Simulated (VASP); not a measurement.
These are HSE06 screened hybrid, VASP's PBE PAW potentials (set 64) (plane waves; VASP) values and carry that method's errors.

Input for VASP

KPOINTS:
```
Regular mesh
0
gamma
 1 1 1
0 0 0
```

### INCAR
```
# general
SYSTEM    =  Cd31Te32
PREC      =  Normal
ENCUT     =  400
LREAL     =  Auto
LASPH     =  .True.
ISYM      =  0

# electronic loop
EDIFF     =  1E-5
NELM      =  50
NELMIN    =  4
ALGO      =  Normal
LMAXMIX   =  4

# smearing
ISMEAR    =  0
SIGMA     =  0.05

# functional
GGA       =  PE
LHFCALC   =  .True.
AEXX      =  0.25
HFSCREEN  =  0.2
PRECFOCK  =  Fast

# ions
ISIF      =  0

# output
LWAVE     =  .False.
LCHARG    =  .False.
```

### POSCAR
```
Cd31Te32
1
   13.2498873591     0.0000000000     0.0000000000
    0.0000000000    13.2498873591     0.0000000000
    0.0000000000     0.0000000000    13.2498873591
Cd Te
31 32
Direct
  0.5000844259   0.0006388148   0.0003312897
  0.7492415490   0.2507316319   0.9991526297
  0.7491788097   0.9990303408   0.2510727699
  0.0000488604   0.0000969818   0.0001966003
  0.2509800577   0.2509133507   0.0011701044
  0.4999668676   0.5001538451   0.0003544670
  0.7491766971   0.7492258897   0.0009336697
  0.2511356044   0.0012939268   0.2511785337
  0.5063483220   0.2548432578   0.2548779100
  0.7454382685   0.4935761172   0.2549452716
  0.5000728956   0.0000679050   0.5001454582
  0.7451702670   0.2548709448   0.4936097783
  0.7489746394   0.0010565928   0.7491063448
  0.0000853090   0.4998924846   0.0003774776
  0.2508268629   0.7493594276   0.9990987108
  0.0010862388   0.2508988789   0.2510969040
  0.2545284207   0.5061994704   0.2545671326
  0.4937283301   0.7455233719   0.2545157550
  0.9998973818   0.0002626891   0.5001135402
  0.2548493836   0.2548858682   0.5064942424
  0.7453807484   0.7452435935   0.5064694492
  0.2509815199   0.9991733233   0.7491725344
  0.4935337863   0.2548986727   0.7452442166
  0.7455695119   0.5059514829   0.7457508732
  0.9991629058   0.7493367562   0.2509729817
  0.0000878862   0.5001571376   0.5000466224
  0.2545948912   0.7455705581   0.4936851351
  0.9991665139   0.2508182368   0.7492592039
  0.2545866048   0.4937439768   0.7455111649
  0.5065141957   0.7454089825   0.7456291665
  0.0008093133   0.7492487542   0.7492431201
  0.6253579306   0.1254036032   0.1254838497
  0.8748297082   0.3746636042   0.1253419935
  0.8747693029   0.1253356491   0.3748395689
  0.1251040368   0.1251293092   0.1251391337
  0.3752812761   0.3752882589   0.1269114104
  0.6249033124   0.6247690012   0.1268844041
  0.8749764802   0.8749812438   0.1251350396
  0.3754644046   0.1268782738   0.3755731593
  0.6157554790   0.3842457008   0.3841277281
  0.8733989668   0.6247816449   0.3753393403
  0.6246107390   0.1269038229   0.6247283978
  0.8734080561   0.3753384288   0.6246856041
  0.8749480798   0.1250821441   0.8749809173
  0.1251864909   0.6253787421   0.1252026944
  0.3747247780   0.8750071275   0.1251737482
  0.1267935045   0.3753620897   0.3754555105
  0.3836207131   0.6163820546   0.3836070248
  0.6246389857   0.8733072634   0.3754419218
  0.1252785066   0.1253228165   0.6252289003
  0.3839459446   0.3843785740   0.6160201851
  0.6163815252   0.6160833458   0.6164908239
  0.8747851105   0.8748913288   0.6252626254
  0.3748229279   0.1253776767   0.8748556774
  0.6245249138   0.3752367038   0.8735990611
  0.8748910019   0.6251776860   0.8749751595
  0.1251522375   0.8750775336   0.3748251092
  0.1267057844   0.6248319696   0.6248127864
  0.3754643606   0.8733475007   0.6247921891
  0.1252023581   0.3747280138   0.8749662098
  0.3753786118   0.6247137494   0.8734784791
  0.6251997292   0.8750298866   0.8750291983
  0.1249906747   0.8750589883   0.8749200910
```

POTCAR, in this order: Cd Te (PBE.64 set). Program: vasp_gam. Read from the step before: WAVECAR.

Output of the run:

OSZICAR:
```
       N       E                     dE             d eps       ncg     rms          rms(c)
DAV:   1    -0.187338021754E+03   -0.18734E+03   -0.38499E+01   678   0.111E+01    0.511E+01
DAV:   2    -0.187613194289E+03   -0.27517E+00   -0.18996E+00   708   0.342E+00    0.338E+01
DAV:   3    -0.187582781146E+03    0.30413E-01   -0.15166E-01   765   0.974E-01    0.213E+01
DAV:   4    -0.187572747266E+03    0.10034E-01   -0.14730E-02   744   0.267E-01    0.129E+01
DAV:   5    -0.187570057469E+03    0.26898E-02   -0.37811E-03   720   0.106E-01    0.778E+00
DAV:   6    -0.187569454774E+03    0.60270E-03   -0.94582E-04   711   0.522E-02    0.469E+00
DAV:   7    -0.187569296627E+03    0.15815E-03   -0.16194E-04   720   0.242E-02    0.281E+00
DAV:   8    -0.187569267985E+03    0.28642E-04   -0.64052E-05   576   0.135E-02    0.168E+00
DAV:   9    -0.187569280807E+03   -0.12823E-04   -0.42008E-05   486   0.891E-03    0.999E-01
DAV:  10    -0.187569299452E+03   -0.18645E-04   -0.30887E-05   468   0.691E-03    0.594E-01
DAV:  11    -0.187569313105E+03   -0.13653E-04   -0.23856E-05   423   0.591E-03    0.353E-01
DAV:  12    -0.187569320805E+03   -0.76996E-05   -0.18590E-05   432   0.533E-03
   1 F= -.18756932E+03 E0= -.18753087E+03  d E =-.768991E-01
```

### OUTCAR
```
------------------------ aborting loop because EDIFF is reached ----------------------------------------
  volume of cell :     2326.14
      direct lattice vectors                 reciprocal lattice vectors
    13.249887359  0.000000000  0.000000000     0.075472340  0.000000000  0.000000000
     0.000000000 13.249887359  0.000000000     0.000000000  0.075472340  0.000000000
     0.000000000  0.000000000 13.249887359     0.000000000  0.000000000  0.075472340
  FREE ENERGIE OF THE ION-ELECTRON SYSTEM (eV)
  ---------------------------------------------------
  free  energy   TOTEN  =      -187.5693208046 eV

  energy  without entropy=     -187.4924216669  energy(sigma->0) =     -187.53087124

  exchange ACFDT corr.  =         0.00000000  see jH, gK, PRB 81, 115126
```
(Selected blocks of OUTCAR.)

The supercell is sampled at Γ alone, which is coarse: total energies, pressure and levels can be off, energies of defects by several tenths of an eV.

The cell is a supercell with a defect, built from CdTe (zinc blende): vac_Cd. The cell's shape comes from a PBE relaxation. The run is not spin-polarised, so no state with unpaired spins was tried.
